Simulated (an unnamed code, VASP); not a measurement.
## MgCl2 in VASP and in the unnamed code

INCAR

```
SYSTEM = MgCl2
PREC = Accurate
ENCUT = 520
EDIFF = 1E-7
ISMEAR = 0
SIGMA = 0.02
LREAL = .FALSE.
LASPH = .TRUE.
NELM = 100
ALGO = Fast
ISIF = 2
LWAVE = .FALSE.
LCHARG = .FALSE.
LDIPOL = .TRUE.
IDIPOL = 3
DIPOL = 0.5 0.5 0.500
GGA = PE
IVDW = 12
IBRION = 2
NSW = 60
EDIFFG = -0.01
```

The input KPOINTS:

```
regular mesh
0
G
  9 9 1
  0 0 0
```

Contents of POSCAR:

```
MgCl2
1.0
    3.3750572484      0.0000000000      0.0000000000
   -1.6875286242      2.9228853163      0.0000000000
    0.0000000000      0.0000000000     32.0000000000
Mg Cl
1 2
Direct
    0.0000000000      0.0000000000      0.5000000000
    0.3333333333      0.6666666667      0.5481238116
    0.3333333333      0.6666666667      0.4518761884
```

Input for the unnamed code:

```yaml
crystal:
  lattice:
    - [3.3750572484, 0.0, 0.0]
    - [-1.6875286242, 2.9228853163, 0.0]
    - [0.0, 0.0, 32.0]
  atoms:
    - { symbol: Mg, position: [0.0, 0.0, 0.5] }
    - { symbol: Cl, position: [0.3333333333, 0.6666666667, 0.5481238116] }
    - { symbol: Cl, position: [0.3333333333, 0.6666666667, 0.4518761884] }
  periodic: [true, true, false]
basis:
  ecutwfc: 420
kpoints:
  mp_grid: { grid: [9, 9, 1] }
  band_path:
    path:
      - [0, 0, 0]
      - [0.5, 0, 0]
      - [0.333333333333, 0.333333333333, 0]
      - [0, 0, 0]
    npoints: 8
hamiltonian:
  xc: pbe
  dispersion: d3bj
scf:
  occupations: { method: gaussian, width: 0.02 }
output:
  forces: true
  stress: true
  eigenvalues: true
relax:
  adjacent_minimum: "off"
  f_tol: 0.01
  max_steps: 40
```

Change from the starting cell: biaxial strain -0.040, atoms relaxed.

Alike in both runs: task relaxation of the atoms; functional PBE; dispersion D3(BJ); k mesh 9 × 9 × 1; occupations gaussian, width 0.02 eV; no spin polarisation.

|  | VASP | unnamed code |
| --- | --- | --- |
| version | VASP 6.6.1 | unnamed code |
| potentials or method | VASP PAW PBE potentials, release 64 (Mg, Cl) | scalar-relativistic, plane waves, PAW |
| plane-wave cutoff (eV) | 520 | 420 |
| valence electrons in the cell | 16 | 24 |

The unnamed code gave:

- gap on the k mesh at the Fermi level, each at its own relaxed structure (eV): 5.08
- energy change over the relaxation (meV/atom): -1

Q: Which values does VASP return?

A: gap on the k mesh at the Fermi level, each at its own relaxed structure (eV): 5.09; energy change over the relaxation (meV/atom): -1.

The two sets of potentials don't hold the same shells in valence. The unnamed code warned: «stress_scf_threshold_loose».
